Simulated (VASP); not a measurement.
# EuSi2Pt2 (P1) in VASP: single point with PBE

Aim: the single point of EuSi2Pt2 with PBE.

Everything below comes from runs of VASP 6.6.1. Logs are shortened: lines on timing, memory, paths and dates and some standing lists are left out, and cuts for length are marked.

## (1) The cell of the first run

The typed cell holds 5 atoms: a = 4.360 Å, b = 4.173 Å, c = 5.940 Å, α = 68.10°, β = 69.76°, γ = 89.68°.

## (2) Single point, PBE, collinear spin, ferromagnetic start

Contents of INCAR:

```
PREC = Accurate
ENCUT = 520
EDIFF = 1E-6
ISMEAR = 1
SIGMA = 0.05
LREAL = F
LASPH = T
NELM = 150
ALGO = Normal
ISIF = 2
LWAVE = F
LCHARG = F
ISPIN = 2
MAGMOM = 0 0 0 0 6.5
LORBIT = 11
LMAXMIX = 6
GGA = PE
NBANDS = 34
```

Contents of KPOINTS:

```
Automatic mesh
0
Gamma
  5 5 4
  0.5 0 0
```

Contents of POSCAR:

```
EuSi2Pt2
1.0
    0.0120470000      4.3591120000      0.0572530000
    4.1728850000      0.0120470000     -0.0480160000
    2.1509120000      2.1158900000     -5.1163480000
Pt Si Eu
2 2 1
Direct
    0.7503570000      0.2902050000      0.5195270000
    0.2426870000      0.7277870000      0.5396480000
    0.3883690000      0.4062590000      0.2677830000
    0.6458910000      0.5664360000      0.7867390000
    0.9624930000      0.0223300000      0.9874950000
```

Potentials or basis: VASP PAW PBE potentials, release 64 (Pt, Si, Eu).

On the command line:

```bash
cat potpaw_PBE.64/Pt/POTCAR potpaw_PBE.64/Si/POTCAR potpaw_PBE.64/Eu/POTCAR > POTCAR
mpirun -np 1 vasp_std > vasp.out
```

OUTCAR:

```text
PREC = Accurate
   ENCUT = 520
   EDIFF = 1E-6
   ISMEAR = 1
   LREAL = F
   LASPH = T
   NELM = 150
   ISIF = 2
   ISPIN = 2
   LORBIT = 11
   GGA = PE

 ion  position               nearest neighbor table
   1  0.750  0.290  0.520-   4 2.22   3 2.46   3 2.61   4 2.79   2 2.86   2 2.89   5 3.05   2 3.17
                             2 3.18   5 3.31   5 3.45
   2  0.243  0.728  0.540-   3 2.39   4 2.45   4 2.59   3 2.63   1 2.86   1 2.89   5 3.03   1 3.17
                             1 3.18   5 3.20   5 3.47
   3  0.388  0.406  0.268-   2 2.39   1 2.46   4 2.50   1 2.61   2 2.63   5 3.10   5 3.27
   4  0.646  0.566  0.787-   1 2.22   2 2.45   3 2.50   2 2.59   5 2.75   1 2.79   5 3.13   5 3.32

   5  0.962  0.022  0.987-   4 2.75   2 3.03   1 3.05   3 3.10   4 3.13   2 3.20   3 3.27   1 3.31
                             4 3.32   1 3.45   2 3.47

  LATTYP: Found a triclinic cell.
 ALAT       =     5.9577761971
 B/A-ratio  =     0.7317335308
 C/A-ratio  =     0.7004591132
 COS(alpha) =     0.0054985959
 COS(beta)  =     0.3325759486
 COS(gamma) =     0.3907499156

  Lattice vectors:

 A1 = (  -2.0340200000,  -2.2552690000,  -5.1255850000)
 A2 = (  -0.0120470000,  -4.3591120000,  -0.0572530000)
 A3 = (  -4.1728850000,  -0.0120470000,   0.0480160000)

Analysis of symmetry for initial positions (statically):
=====================================================================
 Subroutine PRICEL returns:
 Original cell was already a primitive cell.

 Routine SETGRP: Setting up the symmetry group for a
 triclinic supercell.

 Subroutine GETGRP returns: Found  1 space group operations
 (whereof  1 operations were pure point group operations)
 out of a pool of  2 trial point group operations.

The static configuration has the point symmetry C_1 .

Analysis of symmetry for dynamics (positions and initial velocities):
=====================================================================
 Subroutine PRICEL returns:
 Original cell was already a primitive cell.

 Routine SETGRP: Setting up the symmetry group for a
 triclinic supercell.

 Subroutine GETGRP returns: Found  1 space group operations
 (whereof  1 operations were pure point group operations)
 out of a pool of  2 trial point group operations.

The dynamic configuration has the point symmetry C_1 .

Analysis of structural, dynamic, and magnetic symmetry:
=====================================================================
 Subroutine PRICEL returns:
 Original cell was already a primitive cell.

 Routine SETGRP: Setting up the symmetry group for a
 triclinic supercell.

 Subroutine GETGRP returns: Found  1 space group operations
 (whereof  1 operations were pure point group operations)
 out of a pool of  2 trial point group operations.

The overall configuration has the point symmetry C_1 .

 Subroutine INISYM returns: Found  1 space group operations
 (whereof  1 operations are pure point group operations),
 and found     1 'primitive' translations

----------------------------------------------------------------------------------------

                                     Primitive cell

  volume of cell :      93.1210

  direct lattice vectors                    reciprocal lattice vectors
     0.012047000  4.359112000  0.057253000     0.000429118  0.228161667  0.094537742
     4.172885000  0.012047000 -0.048016000     0.240803507 -0.001984329  0.100413133
     2.150912000  2.115890000 -5.116348000    -0.002255095  0.002571799 -0.195336374

  length of vectors
     4.359504612  4.173178631  5.939733141     0.246972296  0.260908152  0.195366319

  position of ions in fractional coordinates (direct lattice)
     0.750357000  0.290205000  0.519527000
     0.242687000  0.727787000  0.539648000
     0.388369000  0.406259000  0.267783000
     0.645891000  0.566436000  0.786739000
     0.962493000  0.022330000  0.987495000

  ion indices of the primitive-cell ions
   primitive index   ion index
                 1           1
                 2           2
                 3           3
                 4           4
                 5           5

----------------------------------------------------------------------------------------

 KPOINTS: Automatic mesh

Automatic generation of k-mesh.
 Grid dimensions read from file:
 generate k-points for:    5    5    4

 Generating k-lattice:

  Cartesian coordinates                     Fractional coordinates (reciprocal lattice)
     0.000085824  0.045632333  0.018907548     0.200000000 -0.000000000 -0.000000000
     0.048160701 -0.000396866  0.020082627     0.000000000  0.200000000 -0.000000000
    -0.000563774  0.000642950 -0.048834094     0.000000000  0.000000000  0.250000000

  Length of vectors
     0.049394459  0.052181630  0.048841580

  Shift w.r.t. Gamma in fractional coordinates (k-lattice)
     0.500000000  0.000000000  0.000000000

 Subroutine IBZKPT returns following result:
 ===========================================

 Found     51 irreducible k-points:

 Following reciprocal coordinates:
            Coordinates               Weight
  0.100000 -0.000000  0.000000      2.000000
  0.300000 -0.000000  0.000000      2.000000
  0.500000 -0.000000  0.000000      1.000000
  0.100000  0.200000  0.000000      2.000000
  0.300000  0.200000  0.000000      2.000000
  0.500000  0.200000  0.000000      2.000000
[... 16 lines left out ...]
 -0.100000  0.200000  0.250000      2.000000
  0.100000  0.400000  0.250000      2.000000
 [... further k-points ...]
   k-points           NKPTS =     51   k-points in BZ     NKDIM =     51   number of bands    NBANDS=     34
   number of dos      NEDOS =    301   number of ions     NIONS =      5
   total plane-waves  NPLWV =  49152
   dimension x,y,z NGX =    32 NGY =   32 NGZ =   48
   dimension x,y,z NGXF=    64 NGYF=   64 NGZF=   96
   ions per type =               2   2   1
   NGX,Y,Z   is equivalent  to a cutoff of  12.20, 12.75, 13.43 a.u.
   NGXF,Y,Z  is equivalent  to a cutoff of  24.41, 25.50, 26.87 a.u.
 SYSTEM =  unknown system
   PREC   = accura    normal or accurate (medium, high low for compatibility)
   ISTART =      0    job   : 0-new  1-cont  2-samecut
   ICHARG =      2    charge: 1-file 2-atom 10-const
   ISPIN  =      2    spin polarized calculation?
   LNONCOLLINEAR =      F non collinear calculations
   LSORBIT =      F    spin-orbit coupling
   LASPH  =      T    aspherical Exc in radial PAW
   ENCUT  =  520.0 eV  38.22 Ry    6.18 a.u.   8.11  7.76 11.04*2*pi/ulx,y,z
   NELM   =    150;   NELMIN=  2; NELMDL= -5     # of ELM steps
   EDIFF  = 0.1E-05   stopping-criterion for ELM
   LREAL  =      F    real-space projection
   EDIFFG = 0.1E-04   stopping-criterion for IOM
   NSW    =      0    number of steps for IOM
   IBRION =     -1    ionic relax: 0-MD 1-quasi-New 2-CG
   NFREE  =      0    steps in history (QN), initial steepest desc. (CG)
   ISIF   =      2    stress and relaxation
   ISYM   =      2    0-nonsym 1-usesym 2-fastsym
   POTIM  = 0.5000    time-step for ionic-motion
   TEBEG  =    0.0;   TEEND  =   0.0 temperature during run
   PSTRESS=    0.0 pullay stress
   NELECT =      45.0000    total number of electrons
   NUPDOWN=      -1.0000    fix difference up-down
   EMIN   =  10.00;   EMAX   =-10.00  energy-range for DOS
   EFERMI =   0.00;   METHOD = LEGACY
   ISMEAR =     1;   SIGMA  =   0.05  broadening in eV -4-tet -1-fermi 0-gaus
   EFERMI_NEDOS =   21; number of points for ismear=-14 and -15
   IALGO  =     38    algorithm
   IMIX   =      4    mixing-type and parameters
     AMIX     =   0.40;   BMIX     =  1.00
     AMIX_MAG =   1.60;   BMIX_MAG =  1.00
  volume/ion in A,a.u.               =      18.62       125.68
  Fermi-wavevector in a.u.,A,eV,Ry     =   1.284684  2.427701 22.455239  1.650413
  Thomas-Fermi vector in A             =   2.416863
   LORBIT       =     11    0 simple, 1 ext, 2 COOP (PROOUT), +10 PAW based schemes
   GGA     = PE    functional components
   LHFCALC =     F    Hartree Fock is set to
   AEXX    =    0.0000 exact exchange contribution
   IVDW    =     0    specifies the selected vdW correction
   LEPSILON=     F    determine dielectric tensor
   LRPA    =     F    only Hartree local field effects (RPA)
 spin polarized calculation
 Methfessel and Paxton  Order N= 1 SIGMA  =   0.05
  energy-cutoff  :      520.00
  volume of cell :       93.12
 maximum number of plane-waves:      2522
   NGX = 17   NGY = 15   NGZ = 23

 number of electron      44.9999997 magnetization       6.7831152

 Free energy of the ion-electron system (eV)
  ---------------------------------------------------
  ext. energy  EPLUGINS =         0.00000000
  ---------------------------------------------------
  free energy    TOTEN  =       -38.14010315 eV

  energy without entropy =      -38.13997424  energy(sigma->0) =      -38.14006018

 E-fermi :   7.5504     XC(G=0): -11.3728

 val. band max:        7.5439862722   @ k =   0.5000   0.4000   0.5000
 cond. band min:       7.5528086147   @ k =  -0.1000   0.4000   0.0000
 fundamental gap:      0.0088223425
 Fermi energy:         7.5503686799

 spin component 1

 k-point     1 :       0.1000   -0.0000    0.0000
  band No.  band energies     occupation
      1     -33.5512      1.00000
      2     -12.3860      1.00000
      3     -12.2795      1.00000
      4     -12.2438      1.00000
      5      -3.3677      1.00000
      6      -0.6103      1.00000
[... 26 lines left out ...]
     33      11.9024      0.00000
     34      12.8399      0.00000

 k-point     2 :       0.3000   -0.0000    0.0000
  band No.  band energies     occupation
      1     -33.5496      1.00000
      2     -12.4196      1.00000
      3     -12.3062      1.00000
      4     -12.2403      1.00000
      5      -2.6765      1.00000
      6      -0.7203      1.00000
[... 26 lines left out ...]
     33      12.4257      0.00000
     34      13.1590      0.00000
[... 775 lines left out ...]
     33      12.1176      0.00000
     34      12.9186      0.00000

 k-point    24 :       0.1000    0.4000    0.2500
  band No.  band energies     occupation
      1     -33.5466      1.00000
      2     -12.4652      1.00000
      3     -12.3034      1.00000
      4     -12.2627      1.00000
      5      -2.2786      1.00000
      6      -0.6488      1.00000
[... 26 lines left out ...]
     33      12.5134      0.00000
     34      12.9697      0.00000

 [... further k-points ...]

 spin component 2

 k-point     1 :       0.1000   -0.0000    0.0000
  band No.  band energies     occupation
      1     -30.5541      1.00000
      2     -10.2791      1.00000
      3     -10.1431      1.00000
      4     -10.0944      1.00000
      5      -3.3039      1.00000
      6      -0.6019      1.00000
[... 26 lines left out ...]
     33      12.6322      0.00000
     34      13.3706      0.00000

 k-point     2 :       0.3000   -0.0000    0.0000
  band No.  band energies     occupation
      1     -30.5519      1.00000
      2     -10.3243      1.00000
      3     -10.1885      1.00000
      4     -10.0890      1.00000
      5      -2.5885      1.00000
      6      -0.6968      1.00000
[... 26 lines left out ...]
     33      13.0796      0.00000
     34      13.6754      0.00000
[... 775 lines left out ...]
     33      12.8119      0.00000
     34      13.4249      0.00000

 k-point    24 :       0.1000    0.4000    0.2500
  band No.  band energies     occupation
      1     -30.5478      1.00000
      2     -10.3945      1.00000
      3     -10.1748      1.00000
      4     -10.1180      1.00000
      5      -2.1873      1.00000
      6      -0.6343      1.00000
[... 26 lines left out ...]
     33      13.0946      0.00000
     34      13.5249      0.00000

 [... further k-points ...]

------------------------ aborting loop because EDIFF is reached ----------------------------------------

  FORCE on cell =-STRESS in cart. coord.  units (eV):
  Direction    XX          YY          ZZ          XY          YZ          ZX
  --------------------------------------------------------------------------------------
  -------------------------------------------------------------------------------------
  Total        3.6871622     -0.7569415      0.1006392     -0.6674276     -1.9717192     -1.6602474
  in kB       63.4388018    -13.0234191      1.7315298    -11.4833039    -33.9240575    -28.5650862
  external PRESSURE =      17.3823042 kB  Pullay stress =       0.0000000 kB

 VOLUME and BASIS-vectors are now :
 -----------------------------------------------------------------------------
  energy-cutoff  :      520.00
  volume of cell :       93.12
      direct lattice vectors                 reciprocal lattice vectors
     0.012047000  4.359112000  0.057253000     0.000429118  0.228161667  0.094537742
     4.172885000  0.012047000 -0.048016000     0.240803507 -0.001984329  0.100413133
     2.150912000  2.115890000 -5.116348000    -0.002255095  0.002571799 -0.195336374

 POSITION                                       TOTAL-FORCE (eV/Angst)
 -----------------------------------------------------------------------------------
      2.33749      4.37365     -2.62906        -2.451746      0.045025      1.513536
      4.20063      2.20850     -2.78208         1.160639      0.315699      0.430735
      2.27593      2.26444     -1.36734        -0.981864     -0.595482     -0.147928
      4.06366      4.48699     -4.01545         3.082930     -1.437223     -0.190283
      2.22879      6.28531     -4.99833        -0.809958      1.671981     -1.606061
 -----------------------------------------------------------------------------------
    total drift:                                0.000118     -0.000702      0.000411

  FREE ENERGIE OF THE ION-ELECTRON SYSTEM (eV)
  ---------------------------------------------------
  free  energy   TOTEN  =       -38.1401031518 eV

  energy  without entropy=      -38.1399742433  energy(sigma->0) =      -38.14006018

 total charge

# of ion       s       p       d       f       tot
--------------------------------------------------
    1        0.704   0.625   8.173   0.000   9.502
    2        0.686   0.605   8.144   0.000   9.435
    3        0.744   0.829   0.000   0.000   1.574
    4        0.759   0.872   0.000   0.000   1.632
    5        2.041   5.751   0.433   6.519  14.744
--------------------------------------------------
tot          4.935   8.683  16.750   6.519  36.887

 magnetization (x)

# of ion       s       p       d       f       tot
--------------------------------------------------
    1       -0.004  -0.000   0.003   0.000  -0.001
    2       -0.003   0.001   0.003   0.000   0.001
    3       -0.004  -0.002   0.000   0.000  -0.006
    4       -0.006   0.000   0.000   0.000  -0.005
    5       -0.012  -0.108   0.080   6.474   6.435
--------------------------------------------------
tot         -0.028  -0.109   0.086   6.474   6.423
```

Wall time 11 min (1 thread of Intel Xeon Platinum 8259CL at 2.50GHz (Skylake/Cascade Lake), shared host); peak memory 0.45 GiB.

Results:

* Free energy: -38.1401 eV
* Pressure: 1.7 GPa
* Largest force: 3.407 eV/Å
* Net moment: 6.78 μB per cell
* Site moments: Pt -0.00, +0.00; Si -0.01; Eu +6.43 μB
* Valence electrons inside the program's atomic spheres: Pt 9.50, 9.44; Si 1.57, 1.63; Eu 14.74

Forces in eV/Å, atoms in the order of the input:
```
Pt  -2.452  0.045  1.514
Pt   1.161  0.316  0.431
Si  -0.982 -0.595 -0.148
Si   3.083 -1.437 -0.190
Eu  -0.810  1.672 -1.606
```

Caveat: the stress differs along the axes, from -1 to 6 GPa; spin-orbit coupling is left out, which moves the levels of the heavy elements; semilocal functionals describe open f shells poorly, which spoils levels, moments and volumes; forces of over 1 eV/Å act on the atoms, so gaps and moduli don't describe the material at rest.
